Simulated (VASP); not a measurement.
# BH₂F: convergence, molecular dynamics at constant energy

BH₂F, molecule in box, 4 atoms in the cell. PBE, molecular dynamics; PAW potentials B, F, H (PBE set). VASP 6.6.1.

Wanted: spread of the conserved energy within 0.5 meV/atom.

Ensemble: NVE; Starting temperature (K): 300; Hydrogen mass (amu): natural.

POSCAR:
```
BH2F
1.0
   12.0000000000      0.0000000000      0.0000000000
    0.0000000000     11.0000000000      0.0000000000
    0.0000000000      0.0000000000     11.0000000000
B F H
1 1 2
Direct
    0.4967791700      0.4906136400      0.5082772700
    0.5874875000      0.4640045500      0.5701590900
    0.4146791700      0.4319681800      0.5280045500
    0.5019041700      0.5718500000      0.4360227300
```

## Time step (fs)

| Time step (fs) | Spread of the conserved energy (meV/atom) |
|---|---|
| 3 | 1.84 |
| 2 | 0.56 |
| 1.5 | 0.27 |
| 1 | 0.11 |
| 0.75 | 0.06 |
| 0.5 | 0.03 |
| 0.25 (reference) | 0.01 |

## Question

The rows run from the loosest to the tightest. For each series: choose the loosest value from which every tighter one stays within the tolerance.

## Answer

- Time step (fs): 1.5

## All choices together

| Input | Spread of the conserved energy (meV/atom) | Time (s) |
|---|---|---|
| chosen settings | 0.27 | 93 |
| reference settings throughout | 0.01 | 278 |

The tolerance is met.

## The input

INCAR:
```
  GGA = PE
  PREC = Normal
  ENCUT = 400
  EDIFF = 1E-6
  NELMIN = 4
  NELM = 60
  ALGO = Normal
  LREAL = Auto
  LASPH = T
  ISMEAR = 0
  SIGMA = 0.05
  ISYM = 0
  LWAVE = F
  LCHARG = F
  IBRION = 0
  NSW = 27
  POTIM = 1.5
  TEBEG = 300
  MDALGO = 1
  ANDERSEN_PROB = 0.0
  ISIF = 0
  RANDOM_SEED = 423945 0 0
  NCORE = 4
```

KPOINTS:
```
k-points
0
Gamma
  1 1 1
```

Commands:
```
cat potpaw_PBE.64/B/POTCAR potpaw_PBE.64/F/POTCAR potpaw_PBE.64/H/POTCAR > POTCAR
mpirun -np 4 vasp_gam > vasp.out
```

Limits: 40 fs of 4 atoms are too short for converged averages; so short a run can't show a slow drift of the energy.

The chosen input took VASP 6.6.1 93 s on 4 cores (Intel Xeon Platinum 8488C (Sapphire Rapids)), a shared host.
